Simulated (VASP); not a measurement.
Set up this calculation in VASP 6.6.1, as the native input.

| Quantity | Value |
| --- | --- |
| Task | relaxation of cell and atoms |
| Functional | PBE |
| Potentials or basis | VASP PAW PBE potentials, release 64 (Al, N, Si, C) |
| Cutoff | 600 eV |
| k mesh | 7 × 5 × 2 |
| Occupations | gaussian, width 0.05 eV |
| Spin | no spin polarisation |
| Further INCAR settings | ALGO = Normal; EDIFF = 1e-07; IBRION = 2; EDIFFG = -0.02; NSW = 60; ISIF = 3 |

The structure of AlSiCN (an interface model) lies in POSCAR:

```
AlSiCN
1.0
    3.0836857290      0.0000000000      0.0000000000
    0.0000000000      4.3609901800      0.0000000000
    0.0000000000      0.0000000000     12.3347848290
Al N Si C
4 4 4 4
Direct
    0.0000000000      0.0000000000      0.0000000000
    0.5000000000      0.5000000000      0.1254412191
    0.0000000000      0.0000000000      0.2508824382
    0.5000000000      0.5000000000      0.3763236573
    0.0000000000      0.2500000000      0.1254412191
    0.5000000000      0.7500000000      0.0000000000
    0.0000000000      0.2500000000      0.3763236573
    0.5000000000      0.7500000000      0.2508824382
    0.0000000000      0.0000000000      0.5017648764
    0.5000000000      0.5000000000      0.6263236573
    0.0000000000      0.0000000000      0.7508824382
    0.5000000000      0.5000000000      0.8754412191
    0.0000000000      0.2500000000      0.6263236573
    0.5000000000      0.7500000000      0.5017648764
    0.0000000000      0.2500000000      0.8754412191
    0.5000000000      0.7500000000      0.7508824382
```

One way to write it, as run:

INCAR

```
  PREC = Accurate
  ENCUT = 600
  EDIFF = 1E-7
  ISMEAR = 0
  SIGMA = 0.05
  LREAL = False
  LASPH = True
  NELM = 100
  ALGO = Normal
  ISIF = 3
  LWAVE = False
  LCHARG = False
  GGA = PE
  IBRION = 2
  NSW = 60
  EDIFFG = -0.02
  LATTICE_CONSTRAINTS = .FALSE. .FALSE. .TRUE.
  KPAR = 8
```

KPOINTS

```
regular mesh
0
Gamma
  7 5 2
```

Potentials or basis: VASP PAW PBE potentials, release 64 (Al, N, Si, C).

Run with:

```sh
$ cat potpaw_PBE.64/Al/POTCAR potpaw_PBE.64/N/POTCAR potpaw_PBE.64/Si/POTCAR potpaw_PBE.64/C/POTCAR > POTCAR
$ mpirun -np 8 vasp_std > vasp.out
```

It gave:

| Quantity | Value |
| --- | --- |
| Relaxed volume | 10.46 Å³/atom |
| Relaxed cell | a = 3.084 Å, b = 4.361 Å, c = 12.440 Å, α = 90.00°, β = 90.00°, γ = 90.00° |
| Space group after relaxing (to 0.05 Å) | Pmn2_1 (No. 31) |
| Energy gained by relaxing | 20.2 meV/atom |
| Ionic steps | 16 |
| Pressure after relaxing | 2.4 GPa |
| Largest force after relaxing | 0.017 eV/Å |
| Band gap on the k mesh | 1.55 eV, direct |

It took 17 min on 8 MPI ranks on AMD EPYC 7R43 64-Core Processor (Zen 3), with other jobs on the host, peak memory 0.42 GiB a rank.
